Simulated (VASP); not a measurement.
Output of a VASP run:

OSZICAR:
```
       N       E                     dE             d eps       ncg     rms          rms(c)
DAV:   1     0.101006663438E+03    0.10101E+03   -0.70440E+03  3612   0.140E+03
DAV:   2     0.109588747685E+01   -0.99911E+02   -0.97955E+02  3709   0.321E+02
DAV:   3    -0.344378018848E+01   -0.45397E+01   -0.45104E+01  4170   0.801E+01
DAV:   4    -0.355013493247E+01   -0.10635E+00   -0.10628E+00  4386   0.136E+01
DAV:   5    -0.355474632161E+01   -0.46114E-02   -0.46111E-02  4602   0.248E+00    0.508E-01
DAV:   6    -0.354615745962E+01    0.85889E-02   -0.14241E-02  4393   0.228E+00    0.253E-01
DAV:   7    -0.354416658424E+01    0.19909E-02   -0.61112E-03  4243   0.141E+00    0.864E-02
DAV:   8    -0.354412446862E+01    0.42116E-04   -0.36187E-04  4155   0.359E-01    0.965E-03
DAV:   9    -0.354412152876E+01    0.29399E-05   -0.89144E-06  5096   0.543E-02    0.488E-03
DAV:  10    -0.354412029656E+01    0.12322E-05   -0.83642E-07  3865   0.985E-03    0.339E-04
DAV:  11    -0.354412033936E+01   -0.42801E-07   -0.30570E-08  2309   0.321E-03
   1 F= -.35441203E+01 E0= -.35437887E+01  d E =-.995024E-03
```

OUTCAR:
```
------------------------ aborting loop because EDIFF is reached ----------------------------------------
  FORCE on cell =-STRESS in cart. coord.  units (eV):
  Direction    XX          YY          ZZ          XY          YZ          ZX
  --------------------------------------------------------------------------------------
  Total        0.3421368      0.4026378      0.3421368      0.0000000      0.0000000      0.0000000
  in kB       17.7910696     20.9371102     17.7910696      0.0000000      0.0000000      0.0000000
  external PRESSURE =      18.8397498 kB  Pullay stress =       0.0000000 kB
  volume of cell :       30.81
      direct lattice vectors                 reciprocal lattice vectors
     0.000000000  2.513440646  2.475739037    -0.201959897  0.198930498  0.201959897
     2.475739037  0.000000000  2.475739037     0.201959897 -0.198930498  0.201959897
     2.475739037  2.513440646  0.000000000     0.201959897  0.198930498 -0.201959897
 POSITION                                       TOTAL-FORCE (eV/Angst)
 -----------------------------------------------------------------------------------
      0.00000      0.00000      0.00000         0.000000      0.000000      0.000000
 -----------------------------------------------------------------------------------
    total drift:                               -0.000000     -0.000000     -0.000000
  FREE ENERGIE OF THE ION-ELECTRON SYSTEM (eV)
  ---------------------------------------------------
  free  energy   TOTEN  =        -3.5441203394 eV

  energy  without entropy=       -3.5431253157  energy(sigma->0) =       -3.54378866
```
(Selected blocks of OUTCAR.)

### POSCAR
```
Pb
1
    0.0000000000     2.5134406464     2.4757390367
    2.4757390367     0.0000000000     2.4757390367
    2.4757390367     2.5134406464     0.0000000000
Pb
1
Direct
  1.0000000000   0.0000000000   0.0000000000
```

**Question.** Write an INCAR and KPOINTS that could have produced this output.

**Answer.** Several could match; the one computed here: the input of the run itself, PBE GGA, plane waves, VASP's PBE PAW potentials (set 64).

**INCAR**
```
ENCUT = 480   # plane-wave cut-off (eV)
LREAL = .FALSE.
ISIF = 2   # forces and stress, cell fixed
LCHARG = .FALSE.
ISMEAR = 1   # Methfessel-Paxton
LWAVE = .FALSE.
GGA = PE
PREC = Accurate
SYSTEM = Pb
LMAXMIX = 4   # l cut-off of mixed one-centre charges
NELM = 100   # most electronic steps
EDIFF = 1E-7   # SCF stop (eV)
ALGO = Normal   # blocked Davidson
LASPH = .TRUE.   # aspherical one-centre terms
SIGMA = 0.1
```

KPOINTS:
```
Automatic mesh
0
Gamma
12 12 12
0 0 0
```

POTCAR, in this order: Pb_d (PBE.64 set). Program: vasp_std.

The compound is Pb in the fcc structure. This cell was strained or had an atom moved on purpose.
